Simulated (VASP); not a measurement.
Output of a VASP run:

### OUTCAR
```
 ion  position               nearest neighbor table
   1  0.250  0.000  0.829-   4 2.70   4 2.70   4 2.70   4 2.70   3 2.74   3 2.74   2 2.75   2 2.75
                             3 2.78   3 2.78
   2  0.750  0.000  0.171-   3 2.70   3 2.70   3 2.70   3 2.70   4 2.74   4 2.74   1 2.75   1 2.75
                             4 2.78   4 2.78
   3  0.250  0.500  0.324-   2 2.70   2 2.70   2 2.70   2 2.70   1 2.74   1 2.74   4 2.78   4 2.78
                             1 2.78   1 2.78
   4  0.750  0.500  0.676-   1 2.70   1 2.70   1 2.70   1 2.70   2 2.74   2 2.74   3 2.78   3 2.78
                             2 2.78   2 2.78
  LATTYP: Found a simple orthorhombic cell.
 ALAT       =     2.7502852355
 B/A-ratio  =     1.6040613346
 C/A-ratio  =     1.7422240174
 Subroutine PRICEL returns:
 Original cell was already a primitive cell.
 Subroutine GETGRP returns: Found  8 space group operations
The static configuration has the point symmetry C_2h.
 The point group associated with its full space group is D_2h.
The dynamic configuration has the point symmetry C_2h.
 Subroutine INISYM returns: Found  8 space group operations
 Subroutine IBZKPT returns following result:
 Found    140 irreducible k-points:

 Following reciprocal coordinates:
            Coordinates               Weight
  0.000000  0.000000  0.000000      1.000000
  0.125000  0.000000  0.000000      2.000000
  0.250000  0.000000  0.000000      2.000000
  0.375000  0.000000  0.000000      2.000000
  0.500000  0.000000  0.000000      1.000000
  0.000000  0.083333  0.000000      2.000000
  0.125000  0.083333  0.000000      4.000000
  0.250000  0.083333  0.000000      4.000000
  0.375000  0.083333  0.000000      4.000000
  0.500000  0.083333  0.000000      2.000000
  0.000000  0.166667  0.000000      2.000000
  0.125000  0.166667  0.000000      4.000000
  0.250000  0.166667  0.000000      4.000000
  0.375000  0.166667  0.000000      4.000000
  0.500000  0.166667  0.000000      2.000000
  0.000000  0.250000  0.000000      2.000000
  0.125000  0.250000  0.000000      4.000000
  0.250000  0.250000  0.000000      4.000000
  0.375000  0.250000  0.000000      4.000000
  0.500000  0.250000  0.000000      2.000000
  0.000000  0.333333  0.000000      2.000000
  0.125000  0.333333  0.000000      4.000000
  0.250000  0.333333  0.000000      4.000000
  0.375000  0.333333  0.000000      4.000000
  0.500000  0.333333  0.000000      2.000000
  0.000000  0.416667  0.000000      2.000000
  0.125000  0.416667  0.000000      4.000000
  0.250000  0.416667  0.000000      4.000000
  0.375000  0.416667  0.000000      4.000000
  0.500000  0.416667  0.000000      2.000000
  0.000000  0.500000  0.000000      1.000000
  0.125000  0.500000  0.000000      2.000000
  0.250000  0.500000  0.000000      2.000000
  0.375000  0.500000  0.000000      2.000000
  0.500000  0.500000  0.000000      1.000000
  0.000000  0.000000  0.142857      2.000000
  0.125000  0.000000  0.142857      4.000000
  0.250000  0.000000  0.142857      4.000000
  0.375000  0.000000  0.142857      4.000000
  0.500000  0.000000  0.142857      2.000000
   k-points           NKPTS =    140   k-points in BZ     NKDIM =    140   number of bands    NBANDS=     27
   number of dos      NEDOS =    601   number of ions     NIONS =      4
   total plane-waves  NPLWV =  17280
   dimension x,y,z NGX =    30 NGY =   18 NGZ =   32
   dimension x,y,z NGXF=    60 NGYF=   36 NGZF=   64
   ions per type =               2   2
   PREC   = accura    normal or accurate (medium, high low for compatibility)
   ISTART =      0    job   : 0-new  1-cont  2-samecut
   ICHARG =      2    charge: 1-file 2-atom 10-const
   ISPIN  =      1    spin polarized calculation?
   LNONCOLLINEAR =      F non collinear calculations
   LSORBIT =      F    spin-orbit coupling
   INIWAV =      1    electr: 0-lowe 1-rand  2-diag
   ENCUT  =  400.0 eV  29.40 Ry    5.42 a.u.   7.19  4.49  7.81*2*pi/ulx,y,z
   NELM   =    100;   NELMIN=  2; NELMDL= -5     # of ELM steps
...
```

### OSZICAR
```
       N       E                     dE             d eps       ncg     rms          rms(c)
DAV:   1     0.483521508710E+03    0.48352E+03   -0.22532E+04  7712   0.145E+03
DAV:   2    -0.165991705466E+02   -0.50012E+03   -0.48915E+03  7643   0.517E+02
DAV:   3    -0.465702001518E+02   -0.29971E+02   -0.28177E+02 10391   0.112E+02
DAV:   4    -0.475170757127E+02   -0.94688E+00   -0.92074E+00  9245   0.200E+01
DAV:   5    -0.475462344943E+02   -0.29159E-01   -0.28923E-01 10087   0.331E+00    0.317E+01
DAV:   6    -0.450826290364E+02    0.24636E+01   -0.61793E+00  9398   0.220E+01    0.994E+00
DAV:   7    -0.448922060394E+02    0.19042E+00   -0.38520E+00  9434   0.121E+01    0.417E+00
DAV:   8    -0.446187166407E+02    0.27349E+00   -0.13789E+00 10710   0.867E+00    0.105E+00
DAV:   9    -0.446015018623E+02    0.17215E-01   -0.32826E-02  8850   0.146E+00    0.282E-01
DAV:  10    -0.446001650391E+02    0.13368E-02   -0.25322E-03 10865   0.357E-01    0.108E-01
DAV:  11    -0.446000710121E+02    0.94027E-04   -0.32141E-04 10106   0.112E-01    0.364E-02
DAV:  12    -0.446000741309E+02   -0.31188E-05   -0.17593E-05  8824   0.384E-02    0.932E-03
DAV:  13    -0.446000759388E+02   -0.18079E-05   -0.15508E-06  9609   0.982E-03    0.427E-03
DAV:  14    -0.446000718924E+02    0.40464E-05   -0.71062E-07  9245   0.586E-03    0.883E-04
DAV:  15    -0.446000727686E+02   -0.87621E-06   -0.32542E-08  4890   0.168E-03    0.309E-04
DAV:  16    -0.446000728863E+02   -0.11775E-06   -0.99548E-09  4845   0.883E-04    0.183E-04
DAV:  17    -0.446000728953E+02   -0.90004E-08   -0.42653E-09  4857   0.544E-04
   1 F= -.44600073E+02 E0= -.44600073E+02  d E =0.000000E+00
```

### OUTCAR
```
------------------------ aborting loop because EDIFF is reached ----------------------------------------
  FORCE on cell =-STRESS in cart. coord.  units (eV):
  Direction    XX          YY          ZZ          XY          YZ          ZX
  --------------------------------------------------------------------------------------
  Total       -0.0921660     -0.1420401      0.0688842      0.0000000      0.0000000     -0.0000000
  in kB       -2.5399377     -3.9143842      1.8983310      0.0000000      0.0000000     -0.0000000
  external PRESSURE =      -1.5186636 kB  Pullay stress =       0.0000000 kB
  volume of cell :       58.14
      direct lattice vectors                 reciprocal lattice vectors
     4.411626205  0.000000000  0.000000000     0.226673783  0.000000000  0.000000000
     0.000000000  2.750285235  0.000000000     0.000000000  0.363598650  0.000000000
     0.000000000  0.000000000  4.791612992     0.000000000  0.000000000  0.208697990
  FREE ENERGIE OF THE ION-ELECTRON SYSTEM (eV)
  ---------------------------------------------------
  free  energy   TOTEN  =       -44.6000728953 eV

  energy  without entropy=      -44.6000728953  energy(sigma->0) =      -44.60007290

 total charge

# of ion       s       p       d       tot
------------------------------------------
    1        2.367   6.217   3.929  12.512
    2        2.367   6.217   3.929  12.512
    3        0.740   0.763   7.005   8.508
    4        0.740   0.763   7.005   8.508
--------------------------------------------------
tot          6.212  13.960  21.867  42.040
```
(Selected blocks of OUTCAR.)

File POSCAR:
```
MoIr
1
    4.4116262054     0.0000000000    -0.0000000000
    0.0000000000     2.7502852355     0.0000000000
   -0.0000000000     0.0000000000     4.7916129919
Mo Ir
2 2
Direct
  0.2500000000   1.0000000000   0.8293305234
  0.7500000000   1.0000000000   0.1706694766
  0.2500000000   0.5000000000   0.3242186933
  0.7500000000   0.5000000000   0.6757813067
```

Task: Reconstruct the remaining input files.

Result: Several could match; the one computed here: the input of the run itself, PBEsol GGA, plane waves, VASP's PBE PAW potentials (set 64).

**KPOINTS**
```
K-points
0
gamma
  8 12 7
0 0 0
```

INCAR:
```
ALGO=Normal
EDIFF=1E-7
ENCUT=400
GGA=PS
ISIF=2
ISMEAR=-5
LASPH=.TRUE.
LCHARG=.TRUE.
LEFG=.TRUE.
LMAXMIX=6
LORBIT=11
LREAL=.FALSE.
LWAVE=.FALSE.
NEDOS=601
NELM=100
PREC=Accurate
SYSTEM=MoIr
```

POTCAR, in this order: Mo_sv Ir (PBE.64 set). Program: vasp_std.

For a metal the tetrahedron method with Blöchl corrections gives inexact stress and forces.

The structure comes from a computed database's MoIr entry (Pmma); how it stands against other phases isn't given here. It was relaxed first.
